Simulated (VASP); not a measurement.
Given:

```xyz
2
Lattice="2.8800 0.0000 0.0000 0.0000 2.8800 0.0000 0.0000 0.0000 2.8800" Properties=species:S:1:pos:R:3 pbc="T T T"
Ga     1.4308     1.5330     1.4064
Co     0.0092    -0.0930     0.0336
```

Method: PBE GGA, VASP's PBE PAW potentials (set 64) (plane waves; VASP). Numerical set-up: 300 eV cut-off, 9×9×9 Γ-centred mesh, Gaussian smearing of 0.10 eV, potentials Ga_d Co.

At this cut-off the stress carries a Pulay error, which pulls relaxed volumes low.

### Question
Give the force on each atom (eV/Å).

### Answer

```csv
atom,Fx,Fy,Fz
Ga1,0.134,-1.166,0.482
Co2,-0.134,1.166,-0.482
```

### Question
Give the stress tensor in GPa (positive for a compressed cell).

### Answer

```
 4.59  -0.64   0.26
-0.64   2.18  -2.29
 0.26  -2.29   4.22
```
The pressure is its mean diagonal, 3.66 GPa.

The structure is a typed CoGa crystal. The cell was not relaxed at this level, atoms are displaced from their ideal sites. The run is not spin-polarised, so no magnetic state was tried.
